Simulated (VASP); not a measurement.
A convergence study with VASP on PtS2 (atoms displaced from the space group 164 structure): a few settings are varied, all else stays as given below, so the limit is that of these other settings. The cell's lengths are 1 % over those of the tabulated start and one atom is moved, so it is off equilibrium.

```
CELL_PARAMETERS angstrom
      1.78770    -3.09639     0.00000
      1.78770     3.09639     0.00000
      0.00000     0.00000     5.09040
ATOMIC_POSITIONS crystal
  Pt 0.00000 0.00000 0.00000
  S  0.33333 0.66667 0.23000
  S  0.68362 0.35028 0.77000
```

Method: PBE GGA, VASP's PBE PAW potentials (set 64) (plane waves; VASP). The last row used: ADDGRID = .TRUE., 500 eV cut-off, 8×8×5 Γ-centred mesh, Gaussian smearing of 0.050 eV, potentials Pt S.

```tsv
setting	E (eV/atom)	pressure (GPa)	largest force (eV/Å)	plane waves
ADDGRID = unset, ENCUT = 200, PREC = Low	-5.0771	-6.93	0.804	376
ADDGRID = unset, ENCUT = 200, PREC = Normal	-5.0762	-6.96	0.804	376
ADDGRID = .TRUE., ENCUT = 200, PREC = Normal	-5.0762	-6.96	0.805	376
ADDGRID = .TRUE., ENCUT = 200, PREC = Accurate	(withheld)	(withheld)	0.805	376
ADDGRID = unset, ENCUT = 300, PREC = Low	-5.1204	5.05	0.881	682
ADDGRID = unset, ENCUT = 300, PREC = Normal	-5.1196	5.02	0.882	682
ADDGRID = .TRUE., ENCUT = 300, PREC = Normal	-5.1196	5.02	0.882	682
ADDGRID = .TRUE., ENCUT = 300, PREC = Accurate	-5.1196	5.02	0.882	682
ADDGRID = unset, ENCUT = 400, PREC = Low	(withheld)	5.44	0.884	1043
ADDGRID = unset, ENCUT = 400, PREC = Normal	-5.1197	5.45	0.883	1043
ADDGRID = .TRUE., ENCUT = 400, PREC = Normal	-5.1197	5.45	0.883	1043
ADDGRID = .TRUE., ENCUT = 400, PREC = Accurate	-5.1197	5.45	0.883	1043
ADDGRID = unset, ENCUT = 500, PREC = Low	-5.1202	5.45	0.885	1459
ADDGRID = unset, ENCUT = 500, PREC = Normal	-5.1199	5.44	0.884	1459
ADDGRID = .TRUE., ENCUT = 500, PREC = Normal	-5.1199	5.44	0.883	1459
ADDGRID = .TRUE., ENCUT = 500, PREC = Accurate	-5.1199	5.44	0.883	1459
```

Q: Fill in the missing entries.

A: 
- ADDGRID = unset, ENCUT = 400, PREC = Low, E (eV/atom): -5.1201
- ADDGRID = .TRUE., ENCUT = 200, PREC = Accurate, E (eV/atom): -5.0711
- ADDGRID = .TRUE., ENCUT = 200, PREC = Accurate, pressure (GPa): -6.88

Left out are rungs that failed or repeat a setting and relaxations that didn't move; long series are thinned to 24 rows.

The compound is PtS2 in the 1T layered structure. The cell was not relaxed at this level, it is distorted from the ideal structure.
